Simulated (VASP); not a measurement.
# SnGeTe3 (P1) in VASP: relaxation of cell and atoms with PBE

Aim: the relaxation of cell and atoms of SnGeTe3 with PBE.

Everything below comes from runs of VASP 6.6.1. Logs are shortened: lines on timing, memory, paths and dates and some standing lists are left out, and cuts for length are marked.

## 1. Starting point

The typed cell holds 10 atoms: a = 4.191 Å, b = 8.358 Å, c = 10.523 Å, α = 90.10°, β = 90.09°, γ = 119.66°.

The cell was built by a generator and needn't be a form met in nature.

## 2. Relaxation of cell and atoms, PBE

File INCAR:

```
ALGO = Fast
EDIFF = 1E-5
EDIFFG = -0.03
ENCUT = 520
GGA = PE
IBRION = 2
ISIF = 3
ISMEAR = 0
ISYM = 0
KPAR = 8
LASPH = True
LCHARG = False
LREAL = Auto
LWAVE = False
NELM = 80
NSW = 110
PREC = Normal
SIGMA = 0.15
```

File KPOINTS:

```
k-points
0
Gamma
  6 6 3
```

File POSCAR:

```
SnGeTe3
1.0
    4.1905341900      0.0157193000     -0.0032420600
   -4.1633065700      7.2475918500     -0.0074345900
   -0.0080167300     -0.0152422900     10.5234400600
Sn Ge Te
2 2 6
Direct
    0.0237969300      0.0190160100      0.3729607400
    0.9595838300      0.4690221800      0.3724792900
    0.3358112100      0.3392929400      0.9760473400
    0.3250170300      0.8255119900      0.9665858300
    0.3297834700      0.3334095300      0.5414238400
    0.2750033000      0.8148120700      0.5474044900
    0.6465253700      0.1735637600      0.1914581900
    0.7432411500      0.6759914200      0.1705766000
    0.9330538100      0.9973235500      0.8247440500
    0.9688296000      0.4935404400      0.8257870900
```

Potentials or basis: VASP PAW PBE potentials, release 64 (Sn_d, Ge_d, Te).

Run with:

```sh
cat potpaw_PBE.64/Sn_d/POTCAR potpaw_PBE.64/Ge_d/POTCAR potpaw_PBE.64/Te/POTCAR > POTCAR
mpirun -np 8 vasp_std > vasp.out
```

OUTCAR:

```text
EDIFF = 1E-5
   EDIFFG = -0.03
   ENCUT = 520
   GGA = PE
   IBRION = 2
   ISIF = 3
   ISMEAR = 0
   ISYM = 0
   LASPH = True
   LREAL = Auto
   NELM = 80
   NSW = 110
   PREC = Normal

 ion  position               nearest neighbor table
   1  0.024  0.019  0.373-   5 2.89   7 2.97   6 3.03   7 3.14   8 3.28   6 3.30
   2  0.960  0.469  0.372-   7 2.87   5 2.91   5 2.93   6 3.11   8 3.14   8 3.56
   3  0.336  0.339  0.976-  10 2.80  10 2.91   9 2.96   8 3.20   7 3.25
   4  0.325  0.826  0.967-   9 2.68  10 2.83   8 3.02   9 3.05
   5  0.330  0.333  0.541-   1 2.89   2 2.91   2 2.93
   6  0.275  0.815  0.547-   1 3.03   2 3.11   1 3.30
   7  0.647  0.174  0.191-   2 2.87   1 2.97   1 3.14   3 3.25
   8  0.743  0.676  0.171-   4 3.02   2 3.14   3 3.20   1 3.28   2 3.56
   9  0.933  0.997  0.825-   4 2.68   3 2.96   4 3.05
  10  0.969  0.494  0.826-   3 2.80   4 2.83   3 2.91

IMPORTANT INFORMATION: All symmetrisations will be switched off!
NOSYMM: (Re-)initialisation of all symmetry stuff for point group C_1.

----------------------------------------------------------------------------------------

                                     Primitive cell

  volume of cell :     320.2982

  direct lattice vectors                    reciprocal lattice vectors
     4.190534190  0.015719300 -0.003242060     0.238120250  0.136786182  0.000379522
    -4.163306570  7.247591850 -0.007434590    -0.000516305  0.137680482  0.000199025
    -0.008016730 -0.015242290 10.523440060     0.000072995  0.000139409  0.095026218

  length of vectors
     4.190564927  8.358275210 10.523454152     0.274612194  0.137681594  0.095026348

  position of ions in fractional coordinates (direct lattice)
     0.023796930  0.019016010  0.372960740
     0.959583830  0.469022180  0.372479290
     0.335811210  0.339292940  0.976047340
     0.325017030  0.825511990  0.966585830
     0.329783470  0.333409530  0.541423840
     0.275003300  0.814812070  0.547404490
     0.646525370  0.173563760  0.191458190
     0.743241150  0.675991420  0.170576600
     0.933053810  0.997323550  0.824744050
     0.968829600  0.493540440  0.825787090

  ion indices of the primitive-cell ions
   primitive index   ion index
                 1           1
                 2           2
                 3           3
                 4           4
                 5           5
                 6           6
                 7           7
                 8           8
                 9           9
                10          10

----------------------------------------------------------------------------------------

 KPOINTS: k-points

Automatic generation of k-mesh.
 Grid dimensions read from file:
 generate k-points for:    6    6    3

 Generating k-lattice:

  Cartesian coordinates                     Fractional coordinates (reciprocal lattice)
     0.039686708  0.022797697  0.000063254     0.166666667 -0.000000000  0.000000000
    -0.000086051  0.022946747  0.000033171    -0.000000000  0.166666667  0.000000000
     0.000024332  0.000046470  0.031675406     0.000000000  0.000000000  0.333333333

  Length of vectors
     0.045768699  0.022946932  0.031675449

  Shift w.r.t. Gamma in fractional coordinates (k-lattice)
     0.000000000  0.000000000  0.000000000

 Subroutine IBZKPT returns following result:
 ===========================================

 Found     56 irreducible k-points:

 Following reciprocal coordinates:
            Coordinates               Weight
  0.000000  0.000000  0.000000      1.000000
  0.166667  0.000000  0.000000      2.000000
  0.333333  0.000000 -0.000000      2.000000
  0.500000  0.000000  0.000000      1.000000
 -0.000000  0.166667 -0.000000      2.000000
  0.166667  0.166667  0.000000      2.000000
[... 16 lines left out ...]
  0.333333  0.000000  0.333333      2.000000
  0.500000  0.000000  0.333333      2.000000
 [... further k-points ...]
   k-points           NKPTS =     56   k-points in BZ     NKDIM =     56   number of bands    NBANDS=     55
   number of dos      NEDOS =    301   number of ions     NIONS =     10
   total plane-waves  NPLWV =  69120
   dimension x,y,z NGX =    24 NGY =   48 NGZ =   60
   dimension x,y,z NGXF=    48 NGYF=   96 NGZF=  120
   ions per type =               2   2   6
   NGX,Y,Z   is equivalent  to a cutoff of   9.52,  9.55,  9.48 a.u.
   NGXF,Y,Z  is equivalent  to a cutoff of  19.04, 19.09, 18.96 a.u.
 SYSTEM =  unknown system
   PREC   = normal    normal or accurate (medium, high low for compatibility)
   ISTART =      0    job   : 0-new  1-cont  2-samecut
   ICHARG =      2    charge: 1-file 2-atom 10-const
   ISPIN  =      1    spin polarized calculation?
   LNONCOLLINEAR =      F non collinear calculations
   LSORBIT =      F    spin-orbit coupling
   LASPH  =      T    aspherical Exc in radial PAW
   ENCUT  =  520.0 eV  38.22 Ry    6.18 a.u.   7.79 15.54 19.57*2*pi/ulx,y,z
   NELM   =     80;   NELMIN=  2; NELMDL= -5     # of ELM steps
   EDIFF  = 0.1E-04   stopping-criterion for ELM
   LREAL  =      T    real-space projection
   EDIFFG = -.3E-01   stopping-criterion for IOM
   NSW    =    110    number of steps for IOM
   IBRION =      2    ionic relax: 0-MD 1-quasi-New 2-CG
   NFREE  =      1    steps in history (QN), initial steepest desc. (CG)
   ISIF   =      3    stress and relaxation
   ISYM   =      0    0-nonsym 1-usesym 2-fastsym
   POTIM  = 0.5000    time-step for ionic-motion
   TEBEG  =    0.0;   TEEND  =   0.0 temperature during run
   PSTRESS=    0.0 pullay stress
   NELECT =      92.0000    total number of electrons
   NUPDOWN=      -1.0000    fix difference up-down
   EMIN   =  10.00;   EMAX   =-10.00  energy-range for DOS
   EFERMI =   0.00;   METHOD = LEGACY
   ISMEAR =     0;   SIGMA  =   0.15  broadening in eV -4-tet -1-fermi 0-gaus
   EFERMI_NEDOS =   21; number of points for ismear=-14 and -15
   IALGO  =     68    algorithm
   IMIX   =      4    mixing-type and parameters
     AMIX     =   0.40;   BMIX     =  1.00
     AMIX_MAG =   1.60;   BMIX_MAG =  1.00
  volume/ion in A,a.u.               =      32.03       216.15
  Fermi-wavevector in a.u.,A,eV,Ry     =   1.080155  2.041196 15.874381  1.166734
  Thomas-Fermi vector in A             =   2.216138
   LORBIT       =      0    0 simple, 1 ext, 2 COOP (PROOUT), +10 PAW based schemes
   GGA     = PE    functional components
   LHFCALC =     F    Hartree Fock is set to
   AEXX    =    0.0000 exact exchange contribution
   IVDW    =     0    specifies the selected vdW correction
   LEPSILON=     F    determine dielectric tensor
   LRPA    =     F    only Hartree local field effects (RPA)
 conjugate gradient relaxation of ions
 non-spin polarized calculation
 RMM-DIIS sequential band-by-band and
 Gauss-broadening in eV      SIGMA  =   0.15
  energy-cutoff  :      520.00
  volume of cell :      320.30
 maximum number of plane-waves:      8662
   NGX = 15   NGY = 31   NGZ = 39

--------------------------------------- Ionic step        1  -------------------------------------------

 number of electron      92.0000037 magnetization

 Free energy of the ion-electron system (eV)
  ---------------------------------------------------
  ext. energy  EPLUGINS =         0.00000000
  ---------------------------------------------------
  free energy    TOTEN  =       -36.03620513 eV

  energy without entropy =      -35.98335686  energy(sigma->0) =      -36.00978100

------------------------ aborting loop because EDIFF is reached ----------------------------------------

  FORCE on cell =-STRESS in cart. coord.  units (eV):
  Direction    XX          YY          ZZ          XY          YZ          ZX
  --------------------------------------------------------------------------------------
  -------------------------------------------------------------------------------------
  Total       -1.1991097     -0.5095023     -2.7490915      0.6835315      0.2984839     -1.6463954
  in kB       -5.9981180     -2.5486034    -13.7513487      3.4191223      1.4930594     -8.2355050
  external PRESSURE =      -7.4326900 kB  Pullay stress =       0.0000000 kB
[... 113 lines left out ...]
  FREE ENERGIE OF THE ION-ELECTRON SYSTEM (eV)
  ---------------------------------------------------
  free  energy   TOTEN  =       -36.4373715459 eV

  energy  without entropy=      -36.3958204796  energy(sigma->0) =      -36.41659601

[... ionic steps 4 to 35 ...]

--------------------------------------- Ionic step       36  -------------------------------------------

 number of electron      92.0000018 magnetization

------------------------ aborting loop because EDIFF is reached ----------------------------------------

  FORCE on cell =-STRESS in cart. coord.  units (eV):
  Direction    XX          YY          ZZ          XY          YZ          ZX
  --------------------------------------------------------------------------------------
  -------------------------------------------------------------------------------------
  Total        0.0100201      0.0003782     -0.0575363      0.0040058     -0.0097571      0.0063438
  in kB        0.0524194      0.0019785     -0.3009982      0.0209560     -0.0510440      0.0331872
  external PRESSURE =      -0.0822001 kB  Pullay stress =       0.0000000 kB
[... 73 lines left out ...]
  energy  without entropy=      -36.6915649799  energy(sigma->0) =      -36.71325386

--------------------------------------- Ionic step       38  -------------------------------------------

 number of electron      92.0000015 magnetization

 Free energy of the ion-electron system (eV)
  ---------------------------------------------------
  ext. energy  EPLUGINS =         0.00000000
  ---------------------------------------------------
  free energy    TOTEN  =       -36.73517700 eV

  energy without entropy =      -36.69174891  energy(sigma->0) =      -36.71346296

 E-fermi :   5.7119     XC(G=0):  -9.4119

 val. band max:        5.6883095071   @ k =   0.1667   0.3333   0.0000
 cond. band min:       5.7197160507   @ k =  -0.3333   0.3333   0.0000
 fundamental gap:      0.0314065437
 Fermi energy:         5.7118808734

 k-point     1 :       0.0000    0.0000    0.0000
  band No.  band energies     occupation
      1     -18.8677      2.00000
      2     -18.8653      2.00000
      3     -18.8651      2.00000
      4     -18.8643      2.00000
      5     -18.8615      2.00000
      6     -18.8602      2.00000
[... 1381 lines left out ...]
     54       8.3855      0.00000
     55       9.4233      0.00000

 [... further k-points ...]

------------------------ aborting loop because EDIFF is reached ----------------------------------------

  FORCE on cell =-STRESS in cart. coord.  units (eV):
  Direction    XX          YY          ZZ          XY          YZ          ZX
  --------------------------------------------------------------------------------------
  -------------------------------------------------------------------------------------
  Total        0.2296267      0.2180971      0.2170316      0.0030836     -0.0097598      0.0177969
  in kB        1.2029106      1.1425120      1.1369304      0.0161535     -0.0511273      0.0932301
  external PRESSURE =       1.1607843 kB  Pullay stress =       0.0000000 kB
[... 25 lines left out ...]
  FREE ENERGIE OF THE ION-ELECTRON SYSTEM (eV)
  ---------------------------------------------------
  free  energy   TOTEN  =       -36.7351770046 eV

  energy  without entropy=      -36.6917489137  energy(sigma->0) =      -36.71346296

 reached required accuracy - stopping structural energy minimisation
```

Wall time 14 min (8 MPI ranks of Intel Xeon Platinum 8559C (Emerald Rapids), shared host); peak memory 0.74 GiB.

Results:

```yaml
Free_energy: -36.7352 eV
Relaxed_volume: 30.58 Å³/atom
Relaxed_cell: a = 4.207 Å, b = 8.372 Å, c = 10.037 Å, α = 90.08°, β = 90.13°, γ = 120.10°
Space_group_after_relaxing_to_0.05_Å: Pm (No. 6)
Energy_gained_by_relaxing: 69.9 meV/atom
Ionic_steps: 38
Pressure_after_relaxing: 0.1 GPa
Largest_force_after_relaxing: 0.021 eV/Å
Band_gap_on_the_k_mesh: none (metal or under the smearing width)
```

Forces in eV/Å, atoms in the order of the input:
```
Sn  -0.004  0.001 -0.011
Sn  -0.021  0.000 -0.003
Ge   0.007 -0.003 -0.007
Ge   0.003 -0.009  0.009
Te  -0.014  0.007 -0.009
Te   0.001  0.007  0.007
Te   0.005  0.006  0.002
Te   0.002  0.001  0.007
Te   0.011 -0.004  0.014
Te   0.009 -0.005 -0.008
```

The path:
| step | energy change (eV) | largest force (eV/Å) | pressure (GPa) | volume (Å³) |
| --- | --- | --- | --- | --- |
| 1 | 0.0000 | 1.2309 | -0.74 | 320.30 |
| 2 | -0.2823 | 0.8196 | -0.33 | 313.43 |
| 3 | -0.4012 | 0.6254 | 0.64 | 305.31 |
| 4 | -0.5372 | 0.5381 | -0.09 | 308.41 |
| 5 | -0.5731 | 0.4814 | -0.59 | 310.78 |
| 6 | -0.6310 | 0.3847 | 0.27 | 304.66 |
| 7 | -0.6348 | 0.3690 | 0.55 | 302.87 |
| 8 | -0.6709 | 0.1664 | -0.03 | 305.80 |
| 9 | -0.6723 | 0.1655 | -0.11 | 306.37 |
| 10 | -0.6835 | 0.1476 | 0.04 | 305.32 |
| 11 | -0.6863 | 0.1437 | 0.14 | 304.72 |
| 12 | -0.6867 | 0.1390 | 0.15 | 304.43 |
| 13 | -0.6920 | 0.0783 | -0.06 | 306.08 |
| 14 | -0.6921 | 0.0868 | -0.15 | 306.30 |
| 15 | -0.6941 | 0.0966 | 0.12 | 304.96 |
| 16 | -0.6942 | 0.0906 | 0.08 | 305.16 |
| 17 | -0.6964 | 0.0519 | 0.15 | 305.60 |
| 18 | -0.6972 | 0.0518 | 0.11 | 306.07 |
| 19 | -0.6961 | 0.0550 | -0.20 | 308.40 |
| 20 | -0.6971 | 0.0554 | 0.06 | 307.49 |
| 21 | -0.6967 | 0.0494 | -0.38 | 307.96 |
| 22 | -0.6970 | 0.0537 | -0.14 | 307.64 |
| 23 | -0.6970 | 0.0572 | -0.21 | 307.60 |
| 24 | -0.6971 | 0.0559 | -0.16 | 307.54 |
| 25 | -0.6972 | 0.0489 | -0.07 | 304.74 |
| 26 | -0.6948 | 0.0766 | 0.71 | 303.66 |
| 27 | -0.6971 | 0.0529 | 0.06 | 304.65 |
| 28 | -0.6986 | 0.0363 | -0.01 | 305.73 |
| 29 | -0.6986 | 0.0330 | 0.09 | 305.68 |
| 30 | -0.6986 | 0.0343 | 0.09 | 305.71 |
| 31 | -0.6982 | 0.0520 | -0.32 | 307.26 |
| 32 | -0.6987 | 0.0467 | -0.08 | 306.39 |
| 33 | -0.6987 | 0.0461 | 0.02 | 306.19 |
| 34 | -0.6987 | 0.0387 | -0.07 | 306.29 |
| 35 | -0.6987 | 0.0426 | 0.00 | 306.24 |
| 36 | -0.6987 | 0.0380 | -0.01 | 306.26 |
| 37 | -0.6987 | 0.0379 | -0.04 | 306.27 |
| 38 | -0.6990 | 0.0208 | 0.12 | 305.84 |

Final structure:
```
Sn Ge Te
1.0
     4.20706    0.00265   -0.00292
    -4.20260    7.24024   -0.00859
    -0.01660   -0.01312   10.03716
Sn Ge Te
2 2 6
Cartesian
  -0.0412 7.2146 3.6794
  2.0776 3.5959 3.6636
  -0.0710 2.3921 9.8272
  -2.1669 6.0165 9.8040
  -0.0289 2.3955 5.4247
  -2.1461 6.0042 5.4248
  2.0561 1.1774 1.7962
  -0.0373 4.8072 1.7824
  -0.0657 7.2158 8.3101
  2.0339 3.5881 8.3255
```

Spin-orbit coupling is left out, which matters for the levels of Te.
